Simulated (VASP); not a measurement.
All values below come from LDA (Ceperley-Alder, Perdew-Zunger), VASP's LDA PAW potentials (set 64) (plane waves; VASP 6.6.1).

VASP ran on this input.

### KPOINTS
```
Automatic mesh
0
gamma
  7 7 4
```

**POSCAR**
```
CdI2
1.0
  1.8614947820  -3.2242058452   0.0000000000
  1.8614947820   3.2242058452   0.0000000000
  0.0000000000   0.0000000000   6.0485755433
Cd I
1 2
Direct
  0.0000000000   0.0000000000   0.0000000000
  0.3333330000   0.6666670000   0.2884477584
  0.6666670000   0.3333330000   0.7115522416
```

INCAR:
```
SYSTEM = CdI2
PREC = Accurate
ENCUT = 500
EDIFF = 1E-6
NELM = 100
ALGO = Normal
LREAL = .FALSE.
LASPH = .TRUE.
ISMEAR = 0
SIGMA = 0.05
LMAXMIX = 4
LWAVE = .FALSE.
LCHARG = .FALSE.
IBRION = 2
ISIF = 3
NSW = 40
EDIFFG = -0.02
PSTRESS = 300
```

POTCAR, in this order: Cd I (LDA.64 set). Program: vasp_std.

The run wrote:

### OUTCAR
```
 ion  position               nearest neighbor table
   1  0.000  0.000  0.000-   2 2.77   3 2.77   3 2.77   2 2.77   3 2.77   2 2.77
   2  0.333  0.667  0.288-   1 2.77   1 2.77   1 2.77   3 3.34   3 3.34   3 3.34
   3  0.667  0.333  0.712-   1 2.77   1 2.77   1 2.77   2 3.34   2 3.34   2 3.34
  LATTYP: Found a hexagonal cell.
 ALAT       =     3.7229915600
 C/A-ratio  =     1.6246546482
 Subroutine PRICEL returns:
 Original cell was already a primitive cell.
 Subroutine GETGRP returns: Found 12 space group operations
The static configuration has the point symmetry D_3d.
The dynamic configuration has the point symmetry D_3d.
 Subroutine INISYM returns: Found 12 space group operations
 Subroutine IBZKPT returns following result:
 Found     28 irreducible k-points:

 Following reciprocal coordinates:
            Coordinates               Weight
  0.000000  0.000000  0.000000      1.000000
  0.142857  0.000000  0.000000      6.000000
  0.285714  0.000000  0.000000      6.000000
  0.428571 -0.000000  0.000000      6.000000
  0.142857  0.142857  0.000000      6.000000
  0.285714  0.142857  0.000000     12.000000
  0.428571  0.142857  0.000000      6.000000
...
```

OSZICAR:
```
...
DAV:   4    -0.622599423738E+01   -0.13607E+00   -0.13599E+00  1296   0.769E+00
DAV:   5    -0.622835078225E+01   -0.23565E-02   -0.23564E-02  1198   0.904E-01    0.144E+01
DAV:   6    -0.599599747693E+01    0.23235E+00   -0.58388E-01  1076   0.109E+01    0.102E+01
DAV:   7    -0.598002351622E+01    0.15974E-01   -0.33725E-01  1087   0.436E+00    0.835E-01
DAV:   8    -0.597167760024E+01    0.83459E-02   -0.55657E-02   998   0.319E+00    0.717E-01
DAV:   9    -0.597134967648E+01    0.32792E-03   -0.47484E-03  1092   0.552E-01    0.246E-01
DAV:  10    -0.597132506972E+01    0.24607E-04   -0.17962E-04  1206   0.105E-01    0.646E-02
DAV:  11    -0.597132468944E+01    0.38028E-06   -0.10525E-05  1228   0.316E-02    0.233E-02
DAV:  12    -0.597132519754E+01   -0.50809E-06   -0.11877E-06   683   0.833E-03
   1 F= 0.76236482E+01 E0= 0.76236482E+01  d E =0.762365E+01
       N       E                     dE             d eps       ncg     rms          rms(c)
DAV:   1    -0.127777158530E+02   -0.68064E+01   -0.20681E+02  1172   0.164E+02    0.328E+01
DAV:   2    -0.337600143635E+01    0.94017E+01   -0.35633E+01  1043   0.102E+02    0.847E+00
DAV:   3    -0.256913505496E+01    0.80687E+00   -0.30318E+00  1003   0.146E+01    0.494E+00
DAV:   4    -0.240072254358E+01    0.16841E+00   -0.28366E-01  1040   0.258E+00    0.354E+00
DAV:   5    -0.235781997714E+01    0.42903E-01   -0.63567E-02  1249   0.223E+00    0.158E+00
DAV:   6    -0.235533394569E+01    0.24860E-02   -0.21131E-02  1080   0.922E-01    0.801E-01
DAV:   7    -0.235504530293E+01    0.28864E-03   -0.12459E-03  1052   0.277E-01    0.351E-01
DAV:   8    -0.235502153956E+01    0.23763E-04   -0.39081E-04  1103   0.233E-01    0.851E-02
DAV:   9    -0.235502378290E+01   -0.22433E-05   -0.46679E-05  1115   0.709E-02    0.293E-02
DAV:  10    -0.235502375323E+01    0.29671E-07   -0.95119E-07   729   0.804E-03
   2 F= 0.84820030E+01 E0= 0.84820183E+01  d E =0.858355E+00
       N       E                     dE             d eps       ncg     rms          rms(c)
DAV:   1    -0.974537348476E+01   -0.73903E+01   -0.10773E+02  1074   0.141E+02    0.217E+01
DAV:   2    -0.606785190890E+01    0.36775E+01   -0.96681E+00  1014   0.521E+01    0.115E+01
DAV:   3    -0.555840971345E+01    0.50944E+00   -0.76819E-01  1214   0.990E+00    0.974E+00
DAV:   4    -0.530498109362E+01    0.25343E+00   -0.41551E-01  1019   0.503E+00    0.278E+00
DAV:   5    -0.529630669762E+01    0.86744E-02   -0.28866E-02  1214   0.160E+00    0.159E+00
DAV:   6    -0.529609090087E+01    0.21580E-03   -0.40935E-03  1127   0.621E-01    0.217E-01
DAV:   7    -0.529609133052E+01   -0.42966E-06   -0.67723E-04  1028   0.325E-01    0.142E-01
DAV:   8    -0.529609310454E+01   -0.17740E-05   -0.19133E-05  1168   0.352E-02    0.139E-01
DAV:   9    -0.529609546650E+01   -0.23620E-05   -0.20518E-05  1150   0.671E-02    0.510E-02
DAV:  10    -0.529609653619E+01   -0.10697E-05   -0.41947E-06  1035   0.181E-02    0.469E-02
DAV:  11    -0.529609530628E+01    0.12299E-05   -0.11966E-06   500   0.160E-02    0.319E-02
DAV:  12    -0.529609473825E+01    0.56804E-06   -0.10139E-06   486   0.643E-03
   3 F= 0.74699171E+01 E0= 0.74699171E+01  d E =-.153731E+00
       N       E                     dE             d eps       ncg     rms          rms(c)
DAV:   1    -0.525637555853E+01    0.39720E-01   -0.45264E-02  1109   0.262E+00    0.346E-01
DAV:   2    -0.525462359836E+01    0.17520E-02   -0.45753E-03  1022   0.112E+00    0.147E-01
DAV:   3    -0.525439218101E+01    0.23142E-03   -0.55305E-04  1174   0.245E-01    0.120E-01
DAV:   4    -0.525434380979E+01    0.48371E-04   -0.11961E-04   968   0.810E-02    0.250E-02
DAV:   5    -0.525433983128E+01    0.39785E-05   -0.28753E-05  1126   0.855E-02    0.259E-02
DAV:   6    -0.525433997770E+01   -0.14642E-06   -0.21673E-06   664   0.126E-02
   4 F= 0.74693811E+01 E0= 0.74693811E+01  d E =-.154267E+00
       N       E                     dE             d eps       ncg     rms          rms(c)
DAV:   1    -0.523762492287E+01    0.16715E-01   -0.74688E-03  1109   0.107E+00    0.139E-01
DAV:   2    -0.523734467855E+01    0.28024E-03   -0.72722E-04  1024   0.446E-01    0.603E-02
DAV:   3    -0.523730697285E+01    0.37706E-04   -0.88305E-05  1171   0.981E-02    0.487E-02
DAV:   4    -0.523729903825E+01    0.79346E-05   -0.19246E-05   969   0.317E-02    0.103E-02
DAV:   5    -0.523729843692E+01    0.60133E-06   -0.47660E-06  1002   0.350E-02
   5 F= 0.74693885E+01 E0= 0.74693885E+01  d E =-.154260E+00
       N       E                     dE             d eps       ncg     rms          rms(c)
DAV:   1    -0.519505652503E+01    0.42243E-01   -0.10756E+00  1022   0.784E+00    0.986E-01
DAV:   2    -0.518803483666E+01    0.70217E-02   -0.43852E-02  1141   0.218E+00    0.356E-01
DAV:   3    -0.518577117098E+01    0.22637E-02   -0.37218E-03  1175   0.572E-01    0.202E-01
DAV:   4    -0.518536122281E+01    0.40995E-03   -0.66587E-04  1093   0.226E-01    0.876E-02
DAV:   5    -0.518535566786E+01    0.55550E-05   -0.57873E-05  1173   0.818E-02    0.374E-02
DAV:   6    -0.518535521250E+01    0.45536E-06   -0.90395E-06  1042   0.260E-02
   6 F= 0.74518217E+01 E0= 0.74518217E+01  d E =-.175668E-01
       N       E                     dE             d eps       ncg     rms          rms(c)
DAV:   1    -0.514864284395E+01    0.36713E-01   -0.42588E-01  1014   0.495E+00    0.632E-01
DAV:   2    -0.514587759235E+01    0.27653E-02   -0.17452E-02  1139   0.140E+00    0.226E-01
DAV:   3    -0.514498194892E+01    0.89564E-03   -0.14691E-03  1185   0.361E-01    0.130E-01
DAV:   4    -0.514481682823E+01    0.16512E-03   -0.27217E-04  1074   0.144E-01    0.555E-02
DAV:   5    -0.514481485026E+01    0.19780E-05   -0.23671E-05  1152   0.529E-02    0.243E-02
DAV:   6    -0.514481463528E+01    0.21498E-06   -0.38398E-06   963   0.168E-02
   7 F= 0.74485404E+01 E0= 0.74485404E+01  d E =-.208480E-01
       N       E                     dE             d eps       ncg     rms          rms(c)
DAV:   1    -0.519841815618E+01   -0.53603E-01   -0.41777E-01  1078   0.542E+00    0.603E-01
DAV:   2    -0.519335071963E+01    0.50674E-02   -0.12504E-02  1018   0.159E+00    0.330E-01
DAV:   3    -0.519187944177E+01    0.14713E-02   -0.13040E-03  1178   0.343E-01    0.204E-01
DAV:   4    -0.519139921404E+01    0.48023E-03   -0.67472E-04  1080   0.241E-01    0.340E-02
DAV:   5    -0.519139931201E+01   -0.97968E-07   -0.64470E-05  1060   0.934E-02    0.336E-02
DAV:   6    -0.519139919887E+01    0.11314E-06   -0.22903E-06   932   0.129E-02
   8 F= 0.74462029E+01 E0= 0.74462029E+01  d E =-.233751E-02
       N       E                     dE             d eps       ncg     rms          rms(c)
DAV:   1    -0.519856371077E+01   -0.71644E-02   -0.10379E-02  1072   0.848E-01    0.939E-02
DAV:   2    -0.519844107177E+01    0.12264E-03   -0.29679E-04  1025   0.241E-01    0.520E-02
DAV:   3    -0.519840424387E+01    0.36828E-04   -0.32527E-05  1192   0.537E-02    0.315E-02
DAV:   4    -0.519839290827E+01    0.11336E-04   -0.16385E-05  1094   0.373E-02    0.538E-03
DAV:   5    -0.519839291648E+01   -0.82086E-08   -0.14538E-06   516   0.144E-02
   9 F= 0.74461438E+01 E0= 0.74461438E+01  d E =-.239669E-02
       N       E                     dE             d eps       ncg     rms          rms(c)
DAV:   1    -0.515092760708E+01    0.47465E-01   -0.22638E-01  1058   0.439E+00    0.541E-01
DAV:   2    -0.514650997984E+01    0.44176E-02   -0.11300E-02  1058   0.154E+00    0.245E-01
DAV:   3    -0.514561342420E+01    0.89656E-03   -0.13811E-03  1164   0.350E-01    0.173E-01
DAV:   4    -0.514536678192E+01    0.24664E-03   -0.36131E-04  1018   0.150E-01    0.490E-02
DAV:   5    -0.514535916091E+01    0.76210E-05   -0.35104E-05  1239   0.780E-02    0.316E-02
DAV:   6    -0.514535941560E+01   -0.25469E-06   -0.63351E-06   962   0.233E-02
  10 F= 0.74451213E+01 E0= 0.74451213E+01  d E =-.102241E-02
```

### OUTCAR
```
------------------------ aborting loop because EDIFF is reached ----------------------------------------
  FORCE on cell =-STRESS in cart. coord.  units (eV):
  Direction    XX          YY          ZZ          XY          YZ          ZX
  --------------------------------------------------------------------------------------
  Total       12.5815922     12.5816526     12.5974413      0.0000000     -0.0000000      0.0000000
  in kB      299.7882070    299.7896475    300.1658529      0.0000000     -0.0000000      0.0000000
  external PRESSURE =      -0.0854309 kB  Pullay stress =     300.0000000 kB
  volume of cell :       67.24
      direct lattice vectors                 reciprocal lattice vectors
     1.794429231 -3.108050065 -0.000000000     0.278640133 -0.160872569  0.000000000
     1.794429231  3.108050065  0.000000000     0.278640133  0.160872569  0.000000000
    -0.000000000 -0.000000000  6.028195171     0.000000000 -0.000000000  0.165887131
  FREE ENERGIE OF THE ION-ELECTRON SYSTEM (eV)
  ---------------------------------------------------
  free  energy   TOTEN  =        -5.1453594156 eV

  energy  without entropy=       -5.1453594156  energy(sigma->0) =       -5.14535942
  enthalpy is  TOTEN    =         7.4451213473 eV   P V=       12.5904807629

 reached required accuracy - stopping structural energy minimisation
```
(Selected blocks of OUTCAR.)

### CONTCAR
```
CdI2
   1.00000000000000
     1.7944292306507312   -3.1080500654214376   -0.0000000000000000
     1.7944292306507312    3.1080500654214376    0.0000000000000000
    -0.0000000000000000   -0.0000000000000000    6.0281951708760051
  Cd              I
     1     2
Direct
     0.0000000000000000    0.0000000000000000    0.0000000000000000
     0.3333330000000032    0.6666669999999968    0.2936632669344009
     0.6666669999999968    0.3333330000000032    0.7063367330655993
```

Energy and stress use the plane-wave basis of the starting cell.

The compound is CdI2 in the 1T layered structure. This run relaxes it under an external pressure of 30 GPa. Symmetry was kept, so distortions that lower it aren't found.
